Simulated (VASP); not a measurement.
Crystal: BIr.

```
B Ir
1.0
     2.73593    0.00000    0.00000
     0.00000    2.73593    0.00000
     0.00000    0.00000    2.73593
B Ir
1 1
Direct
  0.50000 0.50000 0.50000
  0.00000 0.00000 0.00000
```

The cell was built by a generator and needn't be a form met in nature.

```yaml
Program: VASP 6.6.1
Task: relaxation of cell and atoms
Functional: r2SCANh
Potentials_or_basis: VASP PAW PBE potentials, release 64 (B, Ir)
Cutoff: 600 eV
k_mesh: 5 × 5 × 5
Occupations: gaussian, width 0.05 eV
Spin: no spin polarisation
```

At the start: pressure -5.1 GPa; volume 10.24 Å³/atom.

Question: Where does the relaxation end?

Answer: Over 3 steps the energy falls by 2.3 meV/atom and the volume is 10.10 Å³/atom (-1.4 %); space group Pm-3m (No. 221, to 0.05 Å).

The path:
```tsv
step	energy change (eV)	largest force (eV/Å)	pressure (GPa)	volume (Å³)
1	0.0000	0.0000	-5.10	20.48
2	0.0233	0.0000	13.82	19.53
3	-0.0045	0.0000	0.01	20.20
```

Final structure:
```
B Ir
1.0
     2.72344    0.00000    0.00000
     0.00000    2.72344    0.00000
     0.00000    0.00000    2.72344
B Ir
1 1
Direct
  0.50000 0.50000 0.50000
  0.00000 0.00000 0.00000
```

Caveat: the k mesh is coarse (spacing up to 0.46 Å⁻¹), so the values aren't converged, least of all with exact exchange; the PAW data sets were made with another functional, which shifts forces and pressure a little.

Timing: the r2SCANh cell relaxation behind this (2 atoms in its input) took 4.5 min (wall time) on one MPI rank of Intel Xeon Platinum 8259CL (Skylake/Cascade Lake). Command: `mpirun -np 1 vasp_std > vasp.out`. The host was shared with other jobs, which can slow a run.
